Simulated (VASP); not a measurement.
VASP ran on this input.

**POSCAR**
```
NaI
1
    0.0000000000     3.2997000000     3.2997000000
    3.2997000000     0.0000000000     3.2997000000
    3.2997000000     3.2997000000     0.0000000000
Na I
1 1
Direct
  0.0000000000   0.0000000000   0.0000000000
  0.5000000000   0.5000000000   0.5000000000
```

File KPOINTS:
```
Automatic mesh
0
Monkhorst-Pack
5 4 2
0 0 0
```

### INCAR
```
SYSTEM = NaI
PREC = Accurate
ENCUT = 400
EDIFF = 1E-6
NELM = 100
ALGO = Normal
LREAL = .FALSE.
LASPH = .TRUE.
ISMEAR = 0
SIGMA = 0.05
GGA = PE
LMAXMIX = 4
LWAVE = .FALSE.
LCHARG = .FALSE.
ISIF = 2
```

POTCAR, in this order: Na_pv I (PBE.64 set). Program: vasp_std.

What VASP printed:

standard output:
```
 POSCAR found type information on POSCAR NaI
 POSCAR found :  2 types and       2 ions
 Reading from existing POTCAR
 Reading from existing POTCAR
 LDA part: xc-table for (Slater+PW92), standard interpolation

 -----------------------------------------------------------------------------
|                                                                             |
|           W    W    AA    RRRRR   N    N  II  N    N   GGGG   !!!           |
|           W    W   A  A   R    R  NN   N  II  NN   N  G    G  !!!           |
|           W    W  A    A  R    R  N N  N  II  N N  N  G       !!!           |
|           W WW W  AAAAAA  RRRRR   N  N N  II  N  N N  G  GGG   !            |
|           WW  WW  A    A  R   R   N   NN  II  N   NN  G    G                |
|           W    W  A    A  R    R  N    N  II  N    N   GGGG   !!!           |
|                                                                             |
|     Your reciprocal lattice and k-lattice belong to different lattice       |
|     classes:                                                                |
|                                                                             |
|        The reciprocal lattice is body-centered cubic,                       |
|        whereas your k-lattice is triclinic.                                 |
|                                                                             |
|     Results are often still useful ...                                      |
|                                                                             |
 -----------------------------------------------------------------------------

 POSCAR, INCAR and KPOINTS ok, starting setup
 WAVECAR not read
 entering main loop
       N       E                     dE             d eps       ncg     rms          rms(c)
DAV:   1     0.694580043621E+02    0.69458E+02   -0.60445E+03   440   0.921E+02
DAV:   2     0.175088116982E+00   -0.69283E+02   -0.64674E+02   493   0.205E+02
DAV:   3    -0.535544155117E+01   -0.55305E+01   -0.55036E+01   536   0.621E+01
DAV:   4    -0.550818275471E+01   -0.15274E+00   -0.15269E+00   514   0.111E+01
DAV:   5    -0.551218480771E+01   -0.40021E-02   -0.40019E-02   540   0.184E+00    0.158E+00
DAV:   6    -0.544897674480E+01    0.63208E-01   -0.91155E-02   506   0.197E+00    0.108E+00
DAV:   7    -0.543970879444E+01    0.92680E-02   -0.73130E-02   506   0.162E+00    0.570E-01
DAV:   8    -0.544177502331E+01   -0.20662E-02   -0.53911E-03   452   0.697E-01    0.147E-01
DAV:   9    -0.544173943659E+01    0.35587E-04   -0.12916E-04   494   0.122E-01    0.476E-02
DAV:  10    -0.544175373613E+01   -0.14300E-04   -0.43198E-05   500   0.756E-02    0.639E-03
DAV:  11    -0.544175391268E+01   -0.17654E-06   -0.41648E-06   476   0.214E-02
   1 F= -.54417539E+01 E0= -.54417539E+01  d E =-.764816E-15
```

### OUTCAR
```
------------------------ aborting loop because EDIFF is reached ----------------------------------------
  FORCE on cell =-STRESS in cart. coord.  units (eV):
  Direction    XX          YY          ZZ          XY          YZ          ZX
  --------------------------------------------------------------------------------------
  Total       -0.3707293     -0.3707293     -0.3707293     -0.0000000     -0.0000000      0.0000000
  in kB       -8.2663558     -8.2663558     -8.2663558     -0.0000000     -0.0000000      0.0000000
  external PRESSURE =      -8.2663558 kB  Pullay stress =       0.0000000 kB
  volume of cell :       71.85
      direct lattice vectors                 reciprocal lattice vectors
     0.000000000  3.299700000  3.299700000    -0.151528927  0.151528927  0.151528927
     3.299700000  0.000000000  3.299700000     0.151528927 -0.151528927  0.151528927
     3.299700000  3.299700000  0.000000000     0.151528927  0.151528927 -0.151528927
  FREE ENERGIE OF THE ION-ELECTRON SYSTEM (eV)
  ---------------------------------------------------
  free  energy   TOTEN  =        -5.4417539127 eV

  energy  without entropy=       -5.4417539127  energy(sigma->0) =       -5.44175391
```
(Selected blocks of OUTCAR.)

From input and log, find the fault in this run and mend it.

The cause: the mesh has unequal divisions along equivalent axes and breaks the lattice's symmetry. The run ends without an error. Against the sound run, the energy per atom (σ→0) decreases by 0.029 eV/atom; the pressure falls by 0.31 GPa; the band gap read from the mesh points goes up by 1.33 eV, because the even divisions shift this mesh off Γ, where both band edges lie. To mend it, correct KPOINTS.
### KPOINTS
```
Automatic mesh
0
Gamma
5 5 5
0 0 0
```
The mended run (PBE GGA, plane waves, VASP's PBE PAW potentials (set 64)) converges, and its OSZICAR ends with
```
   1 F= -.53833966E+01 E0= -.53833966E+01  d E =-.805107E-12
```

The compound is NaI in the rock salt structure. The cell was not relaxed at this level.
